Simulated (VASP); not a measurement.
# Al3Ni2Pt (I4mm) in VASP: single point with PBE

Aim: the single point of Al3Ni2Pt with PBE.

All numbers are computed with VASP 6.6.1; they aren't measurements. Logs are shortened: lines on timing, memory, paths and dates and some standing lists are left out, and cuts for length are marked.

### 1 The cell of the first run

The structure is tetragonal, space group I4mm (No. 107). The conventional cell has a = 4.436 Å, b = 4.436 Å, c = 9.969 Å, α = 90.00°, β = 90.00°, γ = 90.00°. Al (site symmetry 2mm) has 2 Ni at 2.42 to 2.57 Å and 2 Pt at 2.49 Å and 6 Al at 2.74 to 3.14 Å within 3.2 Å. Al (site symmetry 4mm) has 4 Ni at 2.36 Å and 1 Pt at 2.72 Å and 4 Al at 2.74 Å within 3.1 Å. Ni (site symmetry 2mm) has 4 Al at 2.36 to 2.57 Å and 2 Pt at 2.65 Å and 4 Ni at 3.14 Å within 3.2 Å. Within 3.3 Å of Pt (site symmetry 4mm) lie 5 Al at 2.49 to 2.72 Å and 4 Ni at 2.65 Å.

The cell was generated, and may not be a known phase.

### 2 Single point, PBE, collinear spin, ferromagnetic start

Input file INCAR:

```
PREC     = Accurate       # precision mode
ENCUT    = 600            # plane-wave cutoff, eV
EDIFF    = 1E-6           # SCF threshold, eV
ISMEAR   = 0              # smearing method
SIGMA    = 0.1            # smearing width, eV
LREAL    = F              # projectors in reciprocal space
LASPH    = T              # aspherical terms in the spheres
NELM     = 200            # most SCF steps
ALGO     = Normal         # electronic algorithm
ISIF     = 2              # what is computed and relaxed
LWAVE    = F              # write WAVECAR
LCHARG   = F              # write CHGCAR
ISPIN    = 2              # spin polarisation
MAGMOM   = 0 0 0 -2 -2 0  # initial moments
LORBIT   = 11             # projections on sites
LMAXMIX  = 4              # l up to which the mixer works
GGA      = PE             # functional
NBANDS   = 32             # bands
GGA_COMPAT= F
```

Input file KPOINTS:

```
Automatic mesh
0
Gamma
  6 6 6
```

Input file POSCAR:

```
Al3Ni2Pt
1.0
   -2.2180859061      2.2180859061      4.9844394258
    2.2180859061     -2.2180859061      4.9844394258
    2.2180859061      2.2180859061     -4.9844394258
Al Ni Pt
3 2 1
Direct
    0.6679922109      0.1679922109      0.5000000000
    0.1679922109      0.6679922109      0.5000000000
    1.0074267018      1.0074267018      0.0000000000
    0.4253007239      0.9253007239      0.5000000000
    0.9253007239      0.4253007239      0.5000000000
    0.2805675487      0.2805675487      0.0000000000
```

Potentials or basis: VASP PAW PBE potentials, release 64 (Al, Ni, Pt).

Command:

```bash
cat potpaw_PBE.64/Al/POTCAR potpaw_PBE.64/Ni/POTCAR potpaw_PBE.64/Pt/POTCAR > POTCAR
mpirun -np 1 vasp_std > vasp.out
```

OUTCAR:

```text
PREC = Accurate
   ENCUT = 600
   EDIFF = 1E-6
   ISMEAR = 0
   LREAL = F
   LASPH = T
   NELM = 200
   ISIF = 2
   ISPIN = 2
   LORBIT = 11
   GGA = PE

 ion  position               nearest neighbor table
   1  0.668  0.168  0.500-   4 2.42   6 2.49   6 2.49   5 2.57   3 2.74   3 2.74   2 3.14   2 3.14
                             2 3.14   2 3.14
   2  0.168  0.668  0.500-   5 2.42   6 2.49   6 2.49   4 2.57   3 2.74   3 2.74   1 3.14   1 3.14
                             1 3.14   1 3.14
   3  0.007  0.007  0.000-   5 2.36   4 2.36   4 2.36   5 2.36   6 2.72   1 2.74   2 2.74   2 2.74
                             1 2.74
   4  0.425  0.925  0.500-   3 2.36   3 2.36   1 2.42   2 2.57   6 2.65   6 2.65
   5  0.925  0.425  0.500-   3 2.36   3 2.36   2 2.42   1 2.57   6 2.65   6 2.65
   6  0.281  0.281  0.000-   1 2.49   2 2.49   2 2.49   1 2.49   4 2.65   5 2.65   5 2.65   4 2.65
                             3 2.72

  LATTYP: Found a body centered tetragonal cell.
 ALAT       =     4.4361718122
 C/A-ratio  =     2.2471805137

  Lattice vectors:

 A1 = (  -2.2180859061,   2.2180859061,   4.9844394258)
 A2 = (   2.2180859061,  -2.2180859061,   4.9844394258)
 A3 = (   2.2180859061,   2.2180859061,  -4.9844394258)

Analysis of symmetry for initial positions (statically):
=====================================================================
 Subroutine PRICEL returns:
 Original cell was already a primitive cell.

 Routine SETGRP: Setting up the symmetry group for a
 body centered tetragonal supercell.

 Subroutine GETGRP returns: Found  8 space group operations
 (whereof  8 operations were pure point group operations)
 out of a pool of 16 trial point group operations.

The static configuration has the point symmetry C_4v.

Analysis of symmetry for dynamics (positions and initial velocities):
=====================================================================
 Subroutine PRICEL returns:
 Original cell was already a primitive cell.

 Routine SETGRP: Setting up the symmetry group for a
 body centered tetragonal supercell.

 Subroutine GETGRP returns: Found  8 space group operations
 (whereof  8 operations were pure point group operations)
 out of a pool of 16 trial point group operations.

The dynamic configuration has the point symmetry C_4v.

Analysis of structural, dynamic, and magnetic symmetry:
=====================================================================
 Subroutine PRICEL returns:
 Original cell was already a primitive cell.

 Routine SETGRP: Setting up the symmetry group for a
 body centered tetragonal supercell.

 Subroutine GETGRP returns: Found  8 space group operations
 (whereof  8 operations were pure point group operations)
 out of a pool of 16 trial point group operations.

The overall configuration has the point symmetry C_4v.

 Subroutine INISYM returns: Found  8 space group operations
 (whereof  8 operations are pure point group operations),
 and found     1 'primitive' translations

----------------------------------------------------------------------------------------

                                     Primitive cell

  volume of cell :      98.0919

  direct lattice vectors                    reciprocal lattice vectors
    -2.218085906  2.218085906  4.984439426     0.000000000  0.225419583  0.100312183
     2.218085906 -2.218085906  4.984439426     0.225419583  0.000000000  0.100312183
     2.218085906  2.218085906 -4.984439426     0.225419583  0.225419583  0.000000000

  length of vectors
     5.889350267  5.889350267  5.889350267     0.246731681  0.246731681  0.318791431

  position of ions in fractional coordinates (direct lattice)
     0.667992211  0.167992211  0.500000000
     0.167992211  0.667992211  0.500000000
     0.007426702  0.007426702  0.000000000
     0.425300724  0.925300724  0.500000000
     0.925300724  0.425300724  0.500000000
     0.280567549  0.280567549  0.000000000

  ion indices of the primitive-cell ions
   primitive index   ion index
                 1           1
                 2           2
                 3           3
                 4           4
                 5           5
                 6           6

----------------------------------------------------------------------------------------

 KPOINTS: Automatic mesh

Automatic generation of k-mesh.
 Grid dimensions read from file:
 generate k-points for:    6    6    6

 Generating k-lattice:

  Cartesian coordinates                     Fractional coordinates (reciprocal lattice)
     0.000000000  0.037569930  0.016718697     0.166666667 -0.000000000  0.000000000
     0.037569930  0.000000000  0.016718697    -0.000000000  0.166666667  0.000000000
     0.037569930  0.037569930  0.000000000     0.000000000  0.000000000  0.166666667

  Length of vectors
     0.041121947  0.041121947  0.053131905

  Shift w.r.t. Gamma in fractional coordinates (k-lattice)
     0.000000000  0.000000000  0.000000000

 Subroutine IBZKPT returns following result:
 ===========================================

 Found     30 irreducible k-points:

 Following reciprocal coordinates:
            Coordinates               Weight
  0.000000  0.000000  0.000000      1.000000
  0.166667  0.000000 -0.000000      8.000000
  0.333333  0.000000 -0.000000      8.000000
  0.500000  0.000000 -0.000000      4.000000
  0.166667  0.166667 -0.000000      8.000000
  0.333333  0.166667 -0.000000     16.000000
[... 16 lines left out ...]
 -0.333333 -0.333333  0.166667      8.000000
 -0.166667 -0.333333  0.166667      8.000000
 [... further k-points ...]
   k-points           NKPTS =     30   k-points in BZ     NKDIM =     30   number of bands    NBANDS=     32
   number of dos      NEDOS =    301   number of ions     NIONS =      6
   total plane-waves  NPLWV = 110592
   dimension x,y,z NGX =    48 NGY =   48 NGZ =   48
   dimension x,y,z NGXF=    96 NGYF=   96 NGZF=   96
   ions per type =               3   2   1
   NGX,Y,Z   is equivalent  to a cutoff of  13.55, 13.55, 13.55 a.u.
   NGXF,Y,Z  is equivalent  to a cutoff of  27.10, 27.10, 27.10 a.u.
 SYSTEM =  unknown system
   PREC   = accura    normal or accurate (medium, high low for compatibility)
   ISTART =      0    job   : 0-new  1-cont  2-samecut
   ICHARG =      2    charge: 1-file 2-atom 10-const
   ISPIN  =      2    spin polarized calculation?
   LNONCOLLINEAR =      F non collinear calculations
   LSORBIT =      F    spin-orbit coupling
   LASPH  =      T    aspherical Exc in radial PAW
   ENCUT  =  600.0 eV  44.10 Ry    6.64 a.u.  11.76 11.76 11.76*2*pi/ulx,y,z
   NELM   =    200;   NELMIN=  2; NELMDL= -5     # of ELM steps
   EDIFF  = 0.1E-05   stopping-criterion for ELM
   LREAL  =      F    real-space projection
   EDIFFG = 0.1E-04   stopping-criterion for IOM
   NSW    =      0    number of steps for IOM
   IBRION =     -1    ionic relax: 0-MD 1-quasi-New 2-CG
   NFREE  =      0    steps in history (QN), initial steepest desc. (CG)
   ISIF   =      2    stress and relaxation
   ISYM   =      2    0-nonsym 1-usesym 2-fastsym
   POTIM  = 0.5000    time-step for ionic-motion
   TEBEG  =    0.0;   TEEND  =   0.0 temperature during run
   PSTRESS=    0.0 pullay stress
   NELECT =      39.0000    total number of electrons
   NUPDOWN=      -1.0000    fix difference up-down
   EMIN   =  10.00;   EMAX   =-10.00  energy-range for DOS
   EFERMI =   0.00;   METHOD = LEGACY
   ISMEAR =     0;   SIGMA  =   0.10  broadening in eV -4-tet -1-fermi 0-gaus
   EFERMI_NEDOS =   21; number of points for ismear=-14 and -15
   IALGO  =     38    algorithm
   IMIX   =      4    mixing-type and parameters
     AMIX     =   0.40;   BMIX     =  1.00
     AMIX_MAG =   1.60;   BMIX_MAG =  1.00
  volume/ion in A,a.u.               =      16.35       110.33
  Fermi-wavevector in a.u.,A,eV,Ry     =   1.203794  2.274840 19.716461  1.449119
  Thomas-Fermi vector in A             =   2.339537
   LORBIT       =     11    0 simple, 1 ext, 2 COOP (PROOUT), +10 PAW based schemes
   GGA     = PE    functional components
   LHFCALC =     F    Hartree Fock is set to
   AEXX    =    0.0000 exact exchange contribution
   IVDW    =     0    specifies the selected vdW correction
   LEPSILON=     F    determine dielectric tensor
   LRPA    =     F    only Hartree local field effects (RPA)
 spin polarized calculation
 Gauss-broadening in eV      SIGMA  =   0.10
  energy-cutoff  :      600.00
  volume of cell :       98.09
 maximum number of plane-waves:      3296
   NGX = 23   NGY = 23   NGZ = 23

 number of electron      39.0000004 magnetization       0.0044313

 number of electron      39.0000004 magnetization      -0.0005782

 Free energy of the ion-electron system (eV)
  ---------------------------------------------------
  ext. energy  EPLUGINS =         0.00000000
  ---------------------------------------------------
  free energy    TOTEN  =       -29.54916950 eV

  energy without entropy =      -29.52827364  energy(sigma->0) =      -29.53872157

 E-fermi :   7.2214     XC(G=0): -10.7392

 val. band max:        7.2145847291   @ k =   0.3333   0.1667  -0.0000
 cond. band min:       7.2290345076   @ k =   0.5000   0.1667   0.0000
 fundamental gap:      0.0144497785
 Fermi energy:         7.2214188122

 spin component 1

 k-point     1 :       0.0000    0.0000    0.0000
  band No.  band energies     occupation
      1      -2.6360      1.00000
      2       1.6643      1.00000
      3       1.8402      1.00000
      4       2.6170      1.00000
      5       2.6170      1.00000
      6       3.0572      1.00000
[... 23 lines left out ...]
     30      16.6819      0.00000
     31      16.6819      0.00000
[... 751 lines left out ...]
      1      -2.1077      1.00000
      2       0.9342      1.00000
      3       1.4557      1.00000
      4       2.4409      1.00000
      5       2.7008      1.00000
      6       3.1554      1.00000
[... 23 lines left out ...]
     30      14.7129      0.00000
     31      15.5398      0.00000

 [... further k-points ...]

 spin component 2

 k-point     1 :       0.0000    0.0000    0.0000
  band No.  band energies     occupation
      1      -2.6360      1.00000
      2       1.6643      1.00000
      3       1.8401      1.00000
      4       2.6170      1.00000
      5       2.6170      1.00000
      6       3.0571      1.00000
[... 23 lines left out ...]
     30      16.6818      0.00000
     31      16.6818      0.00000
[... 751 lines left out ...]
      1      -2.1077      1.00000
      2       0.9342      1.00000
      3       1.4557      1.00000
      4       2.4409      1.00000
      5       2.7008      1.00000
      6       3.1553      1.00000
[... 23 lines left out ...]
     30      14.7129      0.00000
     31      15.5397      0.00000

 [... further k-points ...]

 [bands above 31 left out]

------------------------ aborting loop because EDIFF is reached ----------------------------------------

  FORCE on cell =-STRESS in cart. coord.  units (eV):
  Direction    XX          YY          ZZ          XY          YZ          ZX
  --------------------------------------------------------------------------------------
  -------------------------------------------------------------------------------------
  Total        0.0364752      0.0364752     -0.0509597      0.0000000     -0.0000000      0.0000000
  in kB        0.5957650      0.5957650     -0.8323472      0.0000000     -0.0000000      0.0000000
  external PRESSURE =       0.1197276 kB  Pullay stress =       0.0000000 kB

 VOLUME and BASIS-vectors are now :
 -----------------------------------------------------------------------------
  energy-cutoff  :      600.00
  volume of cell :       98.09
      direct lattice vectors                 reciprocal lattice vectors
    -2.218085906  2.218085906  4.984439426     0.000000000  0.225419583  0.100312183
     2.218085906 -2.218085906  4.984439426     0.225419583  0.000000000  0.100312183
     2.218085906  2.218085906 -4.984439426     0.225419583  0.225419583  0.000000000

 POSITION                                       TOTAL-FORCE (eV/Angst)
 -----------------------------------------------------------------------------------
      0.00000      2.21809      1.67469        -0.000000     -0.000000      0.011789
      2.21809      0.00000      1.67469        -0.000000     -0.000000      0.011789
      0.00000      0.00000      0.07404         0.000000      0.000000      0.005173
      2.21809      0.00000      4.23977        -0.000000     -0.000000     -0.010314
      0.00000      2.21809      4.23977         0.000000      0.000000     -0.010314
      0.00000      0.00000      2.79694         0.000000      0.000000     -0.008122
 -----------------------------------------------------------------------------------
    total drift:                               -0.000002     -0.000002      0.000454

  FREE ENERGIE OF THE ION-ELECTRON SYSTEM (eV)
  ---------------------------------------------------
  free  energy   TOTEN  =       -29.5491694993 eV

  energy  without entropy=      -29.5282736369  energy(sigma->0) =      -29.53872157

 total charge

# of ion       s       p       d       tot
------------------------------------------
    1        0.431   0.354   0.000   0.785
    2        0.431   0.354   0.000   0.785
    3        0.430   0.389   0.000   0.820
    4        0.472   0.390   8.418   9.279
    5        0.472   0.390   8.418   9.279
    6        0.780   0.660   8.123   9.563
--------------------------------------------------
tot          3.016   2.537  24.959  30.512

 magnetization (x)

# of ion       s       p       d       tot
------------------------------------------
    1        0.000   0.000   0.000   0.000
    2        0.000   0.000   0.000   0.000
    3        0.000   0.000   0.000   0.000
    4       -0.000  -0.000  -0.000  -0.000
    5       -0.000  -0.000  -0.000  -0.000
    6        0.000   0.000  -0.000  -0.000
--------------------------------------------------
tot         -0.000  -0.000  -0.000  -0.000
```

It took 11 min on 1 thread of Oxide Virtual Turin-like, shared host; peak memory 0.48 GiB.

Results:

```
Free energy                                           : -29.5492 eV
Pressure                                              : 0.0 GPa
Largest force                                         : 0.012 eV/Å
Net moment                                            : 0.00 μB per cell
Valence electrons inside the program's atomic spheres : Al 0.79, 0.82 (each value once); Ni 9.28; Pt 9.56
```

Forces in eV/Å, atoms in the order of the input:
```
Al   0.000  0.000  0.012
Al   0.000  0.000  0.012
Al   0.000  0.000  0.005
Ni   0.000  0.000 -0.010
Ni   0.000  0.000 -0.010
Pt   0.000  0.000 -0.008
```

Caveat: the moments typed at the start vanished in this run; spin-orbit coupling is left out, which moves the levels of the heavy elements.
